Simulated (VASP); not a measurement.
Level of theory: PBE GGA, VASP's PBE PAW potentials (set 64) (plane waves; VASP).

VASP ran on this input.

### INCAR
```
SYSTEM = C62N
PREC = Normal
ENCUT = 400
EDIFF = 1E-5
NELM = 100
ALGO = Fast
LREAL = Auto
LASPH = .TRUE.
ISMEAR = 0
SIGMA = 0.05
GGA = PE
LWAVE = .FALSE.
LCHARG = .FALSE.
NELMIN = 4
ISYM = 0
ISPIN = 2
NUPDOWN = 1
MAGMOM = 63*0.0159
IBRION = 2
ISIF = 2
NSW = 60
EDIFFG = -0.03
```

File KPOINTS:
```
Automatic
0
G
  1 1 1
0 0 0
```

File POSCAR:
```
C62N
1.0
  7.1465551590   0.0000000000   0.0000000000
  0.0000000000   7.1465551590   0.0000000000
  0.0000000000   0.0000000000   7.1465551590
C N
62 1
direct
  0.4964370000   0.0023540000  -0.0005180000
  0.6268790000   0.1290200000   0.1253240000
  0.7500090000   0.2464010000  -0.0019480000
  0.8749990000   0.3765070000   0.1275550000
  0.7489990000  -0.0036510000   0.2482180000
  0.8784450000   0.1225890000   0.3745970000
  0.0036270000  -0.0039960000   0.0008460000
  0.1287860000   0.1227320000   0.1254080000
  0.2534410000   0.2469150000   0.0001970000
  0.3771060000   0.3764210000   0.1247290000
  0.4975180000   0.4999220000  -0.0010730000
  0.6248100000   0.6238720000   0.1278420000
  0.7522590000   0.7484360000   0.0006110000
  0.8731160000   0.8746030000   0.1237630000
  0.2513240000  -0.0010900000   0.2496560000
  0.3768450000   0.1242680000   0.3784180000
  0.4973120000   0.2520280000   0.2493470000
  0.7492840000   0.4958070000   0.2465710000
  0.8767610000   0.6252050000   0.3766500000
  0.5038310000   0.0015380000   0.4962420000
  0.6233920000   0.1257790000   0.6227720000
  0.7539110000   0.2537430000   0.5029300000
  0.8747670000   0.3778720000   0.6218970000
  0.7483910000  -0.0003110000   0.7520340000
  0.8748810000   0.1219460000   0.8736840000
 -0.0014770000   0.4983210000  -0.0028130000
  0.1242840000   0.6245640000   0.1273120000
  0.2524930000   0.7501880000  -0.0003310000
  0.3773400000   0.8782570000   0.1264710000
  0.0025270000   0.2536930000   0.2461370000
  0.1281600000   0.3731210000   0.3747960000
  0.2524960000   0.5018270000   0.2470320000
  0.3763350000   0.6213770000   0.3737980000
  0.5026310000   0.7493920000   0.2508400000
  0.6269190000   0.8777020000   0.3771910000
 -0.0041450000  -0.0006710000   0.4996900000
  0.1212620000   0.1253490000   0.6259060000
  0.2527620000   0.2537160000   0.4968730000
  0.3727330000   0.3763390000   0.6219090000
  0.6226790000   0.6256300000   0.6222210000
  0.7523740000   0.7530020000   0.4960780000
  0.8752750000   0.8774970000   0.6289960000
  0.2481010000  -0.0027830000   0.7531680000
  0.3784410000   0.1224560000   0.8745080000
  0.5018440000   0.2529050000   0.7472100000
  0.6263870000   0.3775890000   0.8754180000
  0.7471800000   0.4960940000   0.7481630000
  0.8775890000   0.6211710000   0.8708640000
 -0.0011640000   0.7463300000   0.2470520000
  0.1209900000   0.8752080000   0.3766540000
 -0.0006140000   0.4969270000   0.4985820000
  0.1257600000   0.6287060000   0.6291430000
  0.2478270000   0.7458840000   0.5027810000
  0.3785880000   0.8746520000   0.6272830000
  0.0030800000   0.2509220000   0.7531340000
  0.1209960000   0.3730790000   0.8731260000
  0.2468090000   0.5034540000   0.7460510000
  0.3764510000   0.6213950000   0.8738290000
  0.4993110000   0.7473200000   0.7501770000
  0.6252940000   0.8734610000   0.8769940000
 -0.0028580000   0.7474140000   0.7487760000
  0.1239770000   0.8725300000   0.8785220000
  0.6243810000   0.3761300000   0.3751930000
```

POTCAR, in this order: C N (PBE.64 set). Program: vasp_gam.

Output

### OSZICAR
```
...
RMM:   2    -0.561087083819E+03   -0.57424E+00   -0.76732E+00   640   0.782E+00    0.253E+00
RMM:   3    -0.561130214940E+03   -0.43131E-01   -0.11213E+00   647   0.283E+00    0.198E+00
RMM:   4    -0.561126707617E+03    0.35073E-02   -0.20280E-01   650   0.114E+00    0.139E+00
RMM:   5    -0.561124779357E+03    0.19283E-02   -0.58400E-02   640   0.595E-01    0.457E-01
RMM:   6    -0.561126351208E+03   -0.15719E-02   -0.19509E-02   653   0.313E-01    0.169E-01
RMM:   7    -0.561126437678E+03   -0.86470E-04   -0.44472E-03   680   0.144E-01    0.757E-02
RMM:   8    -0.561126485436E+03   -0.47757E-04   -0.94225E-04   650   0.697E-02    0.417E-02
RMM:   9    -0.561126479361E+03    0.60750E-05   -0.21446E-04   653   0.347E-02    0.223E-02
RMM:  10    -0.561126483181E+03   -0.38200E-05   -0.64274E-05   544   0.181E-02
   3 F= -.56112648E+03 E0= -.56112648E+03  d E =-.173912E+01  mag=     1.0000
       N       E                     dE             d eps       ncg     rms          rms(c)
DAV:   1    -0.561250474172E+03   -0.12399E+00   -0.13728E+02   672   0.302E+01    0.259E+00
RMM:   2    -0.561407460282E+03   -0.15699E+00   -0.20268E+00   640   0.399E+00    0.139E+00
RMM:   3    -0.561420235733E+03   -0.12775E-01   -0.29879E-01   642   0.147E+00    0.781E-01
RMM:   4    -0.561427545888E+03   -0.73102E-02   -0.92426E-02   649   0.676E-01    0.439E-01
RMM:   5    -0.561428947290E+03   -0.14014E-02   -0.14261E-02   681   0.273E-01    0.214E-01
RMM:   6    -0.561428968980E+03   -0.21690E-04   -0.40178E-03   642   0.140E-01    0.950E-02
RMM:   7    -0.561429105620E+03   -0.13664E-03   -0.88574E-04   677   0.680E-02    0.420E-02
RMM:   8    -0.561429091498E+03    0.14123E-04   -0.29209E-04   641   0.343E-02    0.217E-02
RMM:   9    -0.561429097920E+03   -0.64221E-05   -0.72988E-05   511   0.188E-02
   4 F= -.56142910E+03 E0= -.56142910E+03  d E =-.302615E+00  mag=     1.0000
       N       E                     dE             d eps       ncg     rms          rms(c)
DAV:   1    -0.561482793432E+03   -0.53702E-01   -0.12527E+01   720   0.917E+00    0.777E-01
RMM:   2    -0.561496001909E+03   -0.13208E-01   -0.18437E-01   640   0.119E+00    0.426E-01
RMM:   3    -0.561497831545E+03   -0.18296E-02   -0.31656E-02   647   0.451E-01    0.285E-01
RMM:   4    -0.561498270521E+03   -0.43898E-03   -0.68730E-03   660   0.193E-01    0.186E-01
RMM:   5    -0.561498330205E+03   -0.59684E-04   -0.11484E-03   657   0.803E-02    0.886E-02
RMM:   6    -0.561498387069E+03   -0.56864E-04   -0.38983E-04   645   0.440E-02    0.299E-02
RMM:   7    -0.561498390738E+03   -0.36696E-05   -0.72311E-05   510   0.190E-02
   5 F= -.56149839E+03 E0= -.56149839E+03  d E =-.371908E+00  mag=     1.0000
       N       E                     dE             d eps       ncg     rms          rms(c)
DAV:   1    -0.561493198580E+03    0.51885E-02   -0.37378E+01   656   0.166E+01    0.123E+00
RMM:   2    -0.561534221408E+03   -0.41023E-01   -0.54005E-01   640   0.207E+00    0.694E-01
RMM:   3    -0.561537503640E+03   -0.32822E-02   -0.83487E-02   643   0.783E-01    0.388E-01
RMM:   4    -0.561539438763E+03   -0.19351E-02   -0.22446E-02   652   0.349E-01    0.218E-01
RMM:   5    -0.561539871923E+03   -0.43316E-03   -0.34774E-03   677   0.141E-01    0.106E-01
RMM:   6    -0.561539917094E+03   -0.45171E-04   -0.82893E-04   650   0.669E-02    0.441E-02
RMM:   7    -0.561539943627E+03   -0.26532E-04   -0.16602E-04   655   0.323E-02    0.170E-02
RMM:   8    -0.561539944459E+03   -0.83207E-06   -0.50690E-05   484   0.156E-02
   6 F= -.56153994E+03 E0= -.56153994E+03  d E =-.415537E-01  mag=     1.0000
       N       E                     dE             d eps       ncg     rms          rms(c)
DAV:   1    -0.561573284287E+03   -0.33341E-01   -0.63933E+00   688   0.685E+00    0.545E-01
RMM:   2    -0.561580288710E+03   -0.70044E-02   -0.94287E-02   640   0.862E-01    0.289E-01
RMM:   3    -0.561581043071E+03   -0.75436E-03   -0.15048E-02   645   0.325E-01    0.180E-01
RMM:   4    -0.561581220956E+03   -0.17788E-03   -0.32995E-03   652   0.139E-01    0.114E-01
RMM:   5    -0.561581305132E+03   -0.84175E-04   -0.63038E-04   667   0.599E-02    0.504E-02
RMM:   6    -0.561581323007E+03   -0.17875E-04   -0.15102E-04   622   0.281E-02    0.207E-02
RMM:   7    -0.561581325134E+03   -0.21277E-05   -0.30722E-05   432   0.134E-02
   7 F= -.56158133E+03 E0= -.56158133E+03  d E =-.829344E-01  mag=     1.0000
       N       E                     dE             d eps       ncg     rms          rms(c)
DAV:   1    -0.561588556228E+03   -0.72332E-02   -0.51453E+00   672   0.634E+00    0.469E-01
RMM:   2    -0.561594678535E+03   -0.61223E-02   -0.83382E-02   640   0.823E-01    0.259E-01
RMM:   3    -0.561595227048E+03   -0.54851E-03   -0.12335E-02   647   0.300E-01    0.143E-01
RMM:   4    -0.561595278673E+03   -0.51626E-04   -0.23390E-03   647   0.125E-01    0.840E-02
RMM:   5    -0.561595376146E+03   -0.97473E-04   -0.52189E-04   671   0.558E-02    0.356E-02
RMM:   6    -0.561595382231E+03   -0.60843E-05   -0.10317E-04   603   0.240E-02    0.172E-02
RMM:   7    -0.561595384200E+03   -0.19697E-05   -0.25407E-05   427   0.123E-02
   8 F= -.56159538E+03 E0= -.56159538E+03  d E =-.140591E-01  mag=     1.0000
       N       E                     dE             d eps       ncg     rms          rms(c)
DAV:   1    -0.561597598044E+03   -0.22158E-02   -0.42949E-01   704   0.183E+00    0.138E-01
RMM:   2    -0.561598106542E+03   -0.50850E-03   -0.69732E-03   640   0.238E-01    0.748E-02
RMM:   3    -0.561598151254E+03   -0.44712E-04   -0.10181E-03   646   0.866E-02    0.423E-02
RMM:   4    -0.561598153845E+03   -0.25916E-05   -0.19618E-04   648   0.359E-02    0.251E-02
RMM:   5    -0.561598161686E+03   -0.78408E-05   -0.40803E-05   478   0.161E-02
   9 F= -.56159816E+03 E0= -.56159816E+03  d E =-.168366E-01  mag=     1.0000
       N       E                     dE             d eps       ncg     rms          rms(c)
DAV:   1    -0.561599451534E+03   -0.12977E-02   -0.60744E-01   688   0.222E+00    0.153E-01
RMM:   2    -0.561600173416E+03   -0.72188E-03   -0.97726E-03   640   0.283E-01    0.896E-02
RMM:   3    -0.561600213772E+03   -0.40356E-04   -0.14793E-03   649   0.103E-01    0.453E-02
RMM:   4    -0.561600220480E+03   -0.67074E-05   -0.27614E-04   641   0.429E-02    0.236E-02
RMM:   5    -0.561600229412E+03   -0.89329E-05   -0.61855E-05   530   0.190E-02
  10 F= -.56160023E+03 E0= -.56160023E+03  d E =-.206773E-02  mag=     1.0000
       N       E                     dE             d eps       ncg     rms          rms(c)
DAV:   1    -0.561600498179E+03   -0.27770E-03   -0.45031E-02   720   0.604E-01    0.404E-02
RMM:   2    -0.561600546727E+03   -0.48548E-04   -0.69407E-04   640   0.753E-02    0.233E-02
RMM:   3    -0.561600548592E+03   -0.18651E-05   -0.10246E-04   649   0.271E-02    0.118E-02
RMM:   4    -0.561600548807E+03   -0.21472E-06   -0.18446E-05   397   0.111E-02
  11 F= -.56160055E+03 E0= -.56160055E+03  d E =-.238712E-02  mag=     1.0000
       N       E                     dE             d eps       ncg     rms          rms(c)
DAV:   1    -0.561601025963E+03   -0.47737E-03   -0.11943E-01   672   0.990E-01    0.688E-02
RMM:   2    -0.561601149100E+03   -0.12314E-03   -0.17771E-03   640   0.119E-01    0.391E-02
RMM:   3    -0.561601159357E+03   -0.10257E-04   -0.29742E-04   649   0.444E-02    0.198E-02
RMM:   4    -0.561601161884E+03   -0.25263E-05   -0.61015E-05   550   0.193E-02
  12 F= -.56160116E+03 E0= -.56160116E+03  d E =-.613077E-03  mag=     1.0000
       N       E                     dE             d eps       ncg     rms          rms(c)
DAV:   1    -0.561601168524E+03   -0.91662E-05   -0.12431E-03   736   0.101E-01    0.755E-03
RMM:   2    -0.561601168931E+03   -0.40774E-06   -0.16533E-05   381   0.114E-02    0.397E-03
RMM:   3    -0.561601168831E+03    0.10030E-06   -0.22953E-06   357   0.412E-03    0.200E-03
RMM:   4    -0.561601168793E+03    0.38297E-07   -0.24748E-07   164   0.184E-03
  13 F= -.56160117E+03 E0= -.56160117E+03  d E =-.619986E-03  mag=     1.0000
```

File OUTCAR:
```
------------------------ aborting loop because EDIFF is reached ----------------------------------------
  FORCE on cell =-STRESS in cart. coord.  units (eV):
  Direction    XX          YY          ZZ          XY          YZ          ZX
  --------------------------------------------------------------------------------------
  Total       -2.5286480     -9.1516384     -2.8102965     -5.4121655      5.5852346     -2.2732540
  in kB      -11.0996352    -40.1716048    -12.3359463    -23.7569893     24.5166852     -9.9785699
  external PRESSURE =     -21.2023954 kB  Pullay stress =       0.0000000 kB
  volume of cell :      365.00
      direct lattice vectors                 reciprocal lattice vectors
     7.146555159  0.000000000  0.000000000     0.139927556  0.000000000  0.000000000
     0.000000000  7.146555159  0.000000000     0.000000000  0.139927556  0.000000000
     0.000000000  0.000000000  7.146555159     0.000000000  0.000000000  0.139927556
 POSITION                                       TOTAL-FORCE (eV/Angst)
 -----------------------------------------------------------------------------------
      3.57790      7.14556      7.14384        -0.003190     -0.007443     -0.014712
      4.47274      0.87910      0.88219         0.000119     -0.007821      0.004383
      5.36375      1.78060      7.13478         0.011369      0.008524     -0.003771
      6.26718      2.66923      0.87931        -0.006705      0.005049      0.007927
      5.36177      7.13240      1.78515         0.002949     -0.006222     -0.002748
      6.26512      0.87856      2.67386        -0.006911      0.002028      0.008263
      0.00281      7.14287      7.14483        -0.013382      0.002447     -0.010480
      0.90044      0.89074      0.89398         0.002967      0.005812      0.002076
      1.79561      1.78596      0.00347        -0.006245      0.009017     -0.000557
      2.69907      2.68618      0.90408         0.002840     -0.007657      0.014341
      3.57560      3.57106      7.14566        -0.004735      0.003000     -0.004031
      4.46074      4.44444      0.90611         0.002549     -0.006855      0.012788
      5.36019      5.35175      0.00708        -0.002342     -0.002557      0.003526
      6.25137      6.24457      0.89571        -0.003462      0.001597      0.010509
      1.79574      0.00517      1.78929        -0.007701      0.003452     -0.006979
      2.70302      0.90776      2.68588         0.006949     -0.003831      0.005130
      3.61945      1.78645      1.78351        -0.011060     -0.000182     -0.010730
      5.36691      3.52756      1.78055        -0.001594     -0.004851     -0.009434
      6.24145      4.44507      2.68624        -0.011100     -0.013169     -0.002100
      3.57556      7.14437      3.57193        -0.015083     -0.007274     -0.002675
      4.46094      0.90791      4.44393         0.009328      0.004650     -0.004811
      5.36437      1.78620      3.52771        -0.005611     -0.001436      0.007594
      6.24300      2.68651      4.44790        -0.014783     -0.014056      0.000630
      5.35777      0.00581      5.35196         0.010494     -0.000110     -0.002239
      6.25276      0.89107      6.24668         0.002637      0.004240      0.007345
      0.00452      3.56986      7.14238        -0.002921      0.004790      0.003504
      0.88399      4.46371      0.88503         0.005008     -0.000299      0.009911
      1.78727      5.35766      7.14585        -0.009427      0.004304     -0.007884
      2.67697      6.25341      0.89322         0.009927      0.002358     -0.005384
      0.01176      1.78038      1.78227         0.004434     -0.001434      0.000746
      0.89774      2.68236      2.67836         0.013151     -0.001181      0.006554
      1.79315      3.57800      1.79209        -0.002252      0.001851      0.005460
      2.58215      4.53331      2.61661        -0.001399      0.000742     -0.002324
      3.57294      5.33147      1.80953         0.003321      0.001972     -0.008234
      4.46126      6.23902      2.68638        -0.002363     -0.010691     -0.000579
      0.00399      7.14548      3.56936         0.008019     -0.001437     -0.002335
      0.89172      0.88990      4.46945         0.004777      0.006320     -0.006394
      1.81289      1.81667      3.56782         0.008436      0.003957     -0.009428
      2.60542      2.64206      4.53914         0.017193      0.017658     -0.002286
      4.53319      4.53655      4.56494        -0.006817     -0.024573      0.000458
      5.34015      5.33367      3.57447        -0.017878     -0.014049      0.004193
      6.25492      6.25473      4.47054        -0.009721     -0.009456     -0.019594
      1.79091      7.14519      5.35617         0.000275      0.006688     -0.001167
      2.67735      0.89024      6.25479         0.012315      0.001535      0.002452
      3.57866      1.81793      5.33218         0.009231     -0.009378      0.004474
      4.46777      2.68317      6.24786         0.004703     -0.007864      0.002821
      5.35515      3.57888      5.35348         0.000550      0.002896      0.004268
      6.26188      4.46425      6.26315        -0.007533     -0.013851      0.001094
      7.14051      5.35171      1.78683        -0.004671     -0.002306     -0.000150
      0.88426      6.26097      2.68251        -0.004046      0.004373      0.002816
      0.00101      3.57109      3.57110         0.007682      0.005445      0.006999
      0.89079      4.46578      4.46466         0.010210      0.001622     -0.002695
      1.78786      5.35253      3.56799        -0.005189      0.005721      0.012964
      2.68478      6.24741      4.46252         0.009445     -0.001658     -0.008095
      7.14332      1.78606      5.35172         0.000216      0.007323     -0.007388
      0.88533      2.67803      6.26135         0.008483      0.009872     -0.001003
      1.79083      3.57409      5.35513         0.015177      0.020718     -0.001615
      2.68236      4.46538      6.25538         0.012124      0.009640     -0.007620
      3.57993      5.35323      5.35909        -0.024565      0.003364      0.014338
      4.46483      6.26131      6.26365        -0.012174      0.006812     -0.005112
      0.00113      5.35829      5.36039         0.014163      0.001858      0.002266
      0.89438      6.25195      6.25304         0.001561      0.002635     -0.001427
      4.55501      2.59732      2.59269        -0.007744     -0.002630      0.006151
 -----------------------------------------------------------------------------------
    total drift:                                0.042807     -0.030520     -0.037708
  FREE ENERGIE OF THE ION-ELECTRON SYSTEM (eV)
  ---------------------------------------------------
  free  energy   TOTEN  =      -561.6011687928 eV

  energy  without entropy=     -561.6011687928  energy(sigma->0) =     -561.60116879

 reached required accuracy - stopping structural energy minimisation
```
(Selected blocks of OUTCAR.)

File CONTCAR:
```
C62N
   1.00000000000000
     7.1465551590000000    0.0000000000000000    0.0000000000000000
     0.0000000000000000    7.1465551590000000    0.0000000000000000
     0.0000000000000000    0.0000000000000000    7.1465551590000000
  C               N
    62     1
Direct
     0.5006462319493493    0.9998610124517527    0.9996194305213782
     0.6258591596470425    0.1230097752527755    0.1234424542646140
     0.7505369615522068    0.2491551048153606    0.9983518172260818
     0.8769513629205075    0.3734987939472441    0.1230393789740314
     0.7502598007601601    0.9980192792337119    0.2497918612816158
     0.8766636265741433    0.1229345291694500    0.3741462326032599
     0.0003929941246610    0.9994841837486337    0.9997589127831182
     0.1259967863720532    0.1246390202958106    0.1250921173462911
     0.2512554440287886    0.2499046615554780    0.0004860500278796
     0.3776748309265704    0.3758702921084192    0.1265051660164580
     0.5003243845803879    0.4996903600010938    0.9998746534900677
     0.6241801697950800    0.6218997226173675    0.1267900836033024
     0.7500386781407881    0.7488572038612086    0.0009911851756028
     0.8747386630759769    0.8737868330001860    0.1253350558642766
     0.2512728811595486    0.0007230685099018    0.2503711025153869
     0.3782271296996492    0.1270200904957016    0.3758290993682844
     0.5064603181718591    0.2499733908705946    0.2495615368208499
     0.7509786921979499    0.4936024408746597    0.2491476433012180
     0.8733506713482988    0.6219875330220435    0.3758785332323093
     0.5003192159292353    0.9996946363885383    0.4998108393700608
     0.6242078205630321    0.1270411156999676    0.6218277772121469
     0.7506238579968764    0.2499383479848689    0.4936235056823661
     0.8735677150194538    0.3759165926486649    0.6223842591550061
     0.7496990653412121    0.0008130550673205    0.7488871648100307
     0.8749340476727595    0.1246852702041862    0.8740820464919399
     0.0006331127768017    0.4995220017030291    0.9994156952401210
     0.1236946739327471    0.6245956644669414    0.1238398568854781
     0.2500883909685961    0.7496835723769041    0.9999015970270022
     0.3745814981206815    0.8750238783805655    0.1249864549593485
     0.0016450500840024    0.2491246203099247    0.2493892741037665
     0.1256179228407912    0.3753354990954345    0.3747758401243080
     0.2509114974901331    0.5006614030652706    0.2507621545917512
     0.3613137848425793    0.6343355649148166    0.3661362381923566
     0.4999531675654055    0.7460196195240876    0.2532031030437095
     0.6242529648321457    0.8730104888140395    0.3758988302844324
     0.0005577626724623    0.9998500200416207    0.4994512505102100
     0.1247758412144902    0.1245209289708718    0.6253998562648416
     0.2536727626443843    0.2542017422318152    0.4992365673627916
     0.3645699034367089    0.3696972051631103    0.6351500928450516
     0.6343186431769527    0.6347884764391027    0.6387606275266819
     0.7472347151202242    0.7463271630703242    0.5001670831108322
     0.8752356296826337    0.8752095038070189    0.6255512057751793
     0.2505974629582496    0.9998091092733888    0.7494762355393375
     0.3746348694085237    0.1245691793351060    0.8752176491260550
     0.5007535785467178    0.2543780887663347    0.7461192213706295
     0.6251641227419056    0.3754497241040820    0.8742480124985321
     0.7493336010705257    0.5007840915957928    0.7490994555064913
     0.8762100104983375    0.6246716853093175    0.8763871457619368
     0.9991542794655284    0.7488524015269942    0.2500271927377102
     0.1237325417695444    0.8760822686613496    0.3753569288892588
     0.0001419119786477    0.4996943819632816    0.4996946890375197
     0.1246466714092684    0.6248850350252471    0.6247293612037512
     0.2501714187603378    0.7489669267899159    0.4992594631876583
     0.3756741690355304    0.8741852958459128    0.6244293376768103
     0.9995473486079220    0.2499190008761608    0.7488532761419308
     0.1238825629044586    0.3747307121062401    0.8761353105710904
     0.2505862160564183    0.5001133050280864    0.7493300220620621
     0.3753366745501038    0.6248297662770952    0.8752994152255710
     0.5009308600036274    0.7490640044946461    0.7498839106454337
     0.6247522901977434    0.8761293015984747    0.8764576699049765
     0.0001586948685899    0.7497729035783721    0.7500668583162637
     0.1251490250281013    0.8748203713820275    0.8749730320918117
     0.6373718591905798    0.3634367802623221    0.3627881775197487
```

At this cut-off the stress carries a Pulay error, which pulls relaxed volumes low. The supercell is sampled at Γ alone, which is coarse: total energies, pressure and levels can be off, energies of defects by several tenths of an eV.

The cell is a diamond supercell with a neutral nitrogen–vacancy centre: N sits on a carbon site next to an empty one. It is an end point of the path on which N hops into the vacancy, relaxed at fixed cell with one unpaired electron.
